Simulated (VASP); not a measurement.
Data:

```
CELL_PARAMETERS angstrom
      4.57419     0.00000     0.00000
      0.00000     4.57419     0.00000
      0.00000     0.00000     9.24596
ATOMIC_POSITIONS crystal
  Te 0.00000 0.00000 0.00000
  Te 0.50000 0.50000 0.00000
  Te 0.50000 0.00000 0.63387
  Te 0.00000 0.50000 0.36613
  La 0.50000 0.00000 0.27363
  La 0.00000 0.50000 0.72637
```

All values below come from PBE GGA, VASP's PBE PAW potentials (set 64) (plane waves; VASP). Settings: 400 eV cut-off, Gaussian smearing of 0.050 eV, potentials Te La.

Question: Give the energies of bands 13 to 26 at the high-symmetry points, in eV from the Fermi level.

Answer: 
```tsv
band	Γ	X	M	Z	R	A
13	-4.37	-4.32	-5.55	-4.37	-3.90	-5.69
14	-4.29	-4.32	-5.55	-4.28	-3.90	-5.69
15	-4.29	-2.81	-3.45	-4.28	-3.27	-3.45
16	-3.26	-2.81	-3.45	-2.56	-3.27	-3.45
17	-2.25	-2.40	-3.03	-2.30	-2.91	-3.00
18	-2.21	-2.40	-3.03	-2.25	-2.91	-3.00
19	-2.21	-2.22	-2.45	-2.25	-2.33	-2.01
20	-1.13	-2.22	-2.45	-1.65	-2.33	-2.01
21	-1.13	-2.20	-1.67	-1.06	-2.05	-1.75
22	-0.42	-2.20	-1.67	-1.06	-2.05	-1.75
23	-0.13	-1.73	1.34	0.29	-1.02	1.42
24	0.68	-1.73	1.34	0.74	-1.02	1.43
25	0.68	1.39	1.45	0.74	1.38	1.43
26	1.01	1.39	1.49	0.81	1.39	1.45
```

It has no gap at this level: it comes out as a metal or semimetal.

The structure comes from a measured LaTe2 entry (P4/nmm) of the Crystallography Open Database, whose conditions weren't checked. It was relaxed first.
